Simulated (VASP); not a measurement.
Energy against volume of EuS (rock salt). These are MS2 meta-GGA, VASP's PBE PAW potentials (set 64) (plane waves; VASP) values and carry that method's errors. Settings: 520 eV cut-off, 8×8×8 Γ-centred mesh, Gaussian smearing of 0.050 eV, potentials Eu_2 S.

The 4f electrons are frozen in the core of the lanthanide potential, so 4f levels, which can set the real gap, and their magnetism are missing.

```
V (Å³/atom)  E (eV/atom)
-----------  -----------
23.056          -1.75925
23.792          -1.77497
24.528          -1.78035
25.264          -1.77684
```

Question: Fit these four points and predict the energy of the run at 26.000 Å³/atom.

Answer: A cubic in V^(−2/3), the third-order Birch-Murnaghan form, passes through the four points with V0 = 24.59 Å³/atom and B0 = 64 GPa, and gives -1.7657 eV/atom there. The run gave -1.7657 eV/atom, -0.0 meV/atom from the fit; all five points give B0 = 64 GPa.

The compound is EuS in the rock salt structure. It was relaxed first, which changed the volume by -8 %.
